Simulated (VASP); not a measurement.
Level of theory: LDA (Ceperley-Alder, Perdew-Zunger), VASP's LDA PAW potentials (set 64) (plane waves; VASP).

A VASP calculation is set up with these files.

**KPOINTS**
```
kpoints
0
G
  7 7 7
```

### INCAR
```
ALGO=Normal
EDIFF=1E-6
ENCUT=400
ISIF=2
ISMEAR=-1
LASPH=.TRUE.
LCHARG=.FALSE.
LREAL=.FALSE.
LWAVE=.FALSE.
NELM=100
PREC=Accurate
SIGMA=0.02
SYSTEM=Be2C
```

**POSCAR**
```
Be2C
1
    0.0000000000     2.1174860000     2.1174860000
    2.1174860000     0.0000000000     2.1174860000
    2.1174860000     2.1174860000     0.0000000000
Be C
2 1
Direct
  0.2500000000   0.2500000000   0.2500000000
  0.7500000000   0.7500000000   0.7500000000
  0.0000000000   0.0000000000   0.0000000000
```

POTCAR, in this order: Be C (LDA.64 set). Program: vasp_std.

At this cut-off the stress carries a Pulay error, which pulls relaxed volumes low.

Predict the energy per atom (σ→0), pressure.

- energy per atom (σ→0) = -6.475 eV/atom
- pressure = 47.7 kbar

File OSZICAR:
```
...
DAV:   5    -0.206887922040E+02   -0.13108E-06   -0.13097E-06   368   0.676E-03    0.569E+00
DAV:   6    -0.195302120459E+02    0.11586E+01   -0.44205E+00   328   0.119E+01    0.233E+00
DAV:   7    -0.194461959826E+02    0.84016E-01   -0.18056E-01   440   0.304E+00    0.131E+00
DAV:   8    -0.194245334021E+02    0.21663E-01   -0.15176E-02   328   0.113E+00    0.134E-01
DAV:   9    -0.194245372703E+02   -0.38682E-05   -0.72907E-05   440   0.821E-02    0.958E-02
DAV:  10    -0.194245415402E+02   -0.42699E-05   -0.20319E-05   352   0.384E-02    0.549E-03
DAV:  11    -0.194245411396E+02    0.40059E-06   -0.76701E-07   192   0.639E-03
   1 F= -.19424541E+02 E0= -.19424541E+02  d E =-.623224E-12
```

The structure is a typed Be2C crystal (Fm-3m). The cell was not relaxed at this level.
